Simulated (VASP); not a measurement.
Data:

```xyz
8
Lattice="4.9362 0.0000 0.0000 0.0000 4.9362 0.0000 0.0000 0.0000 4.9362" Properties=species:S:1:pos:R:3 pbc="T T T"
Ge     0.0000     0.0000     0.0000
Ge     2.4681     2.4681     2.4681
Mo     1.2340     0.0000     2.4681
Mo     3.7021     0.0000     2.4681
Mo     2.4681     3.7021     0.0000
Mo     2.4681     1.2340     0.0000
Mo     0.0000     2.4681     3.7021
Mo     0.0000     2.4681     1.2340
```

Method: r2SCAN meta-GGA, VASP's PBE PAW potentials (set 64) (plane waves; VASP 6.6.1). Run with 400 eV cut-off, 6×6×6 Γ-centred mesh, first-order Methfessel-Paxton smearing of 0.10 eV, potentials Ge_d Mo_sv.

Question: Predict the energy per atom (σ→0), band gap (on the k-mesh) with the smallest direct gap where there is one.

Answer: 
| Property | Result |
|---|---|
| band gap (on the k-mesh) | none (metal, semimetal or under 0.01 eV) |
| energy per atom (σ→0) | -23.178 eV/atom |

The structure comes from a computed database's GeMo3 entry (Pm-3n); how it stands against other phases isn't given here. It was relaxed first. The start is the result of an earlier pass.
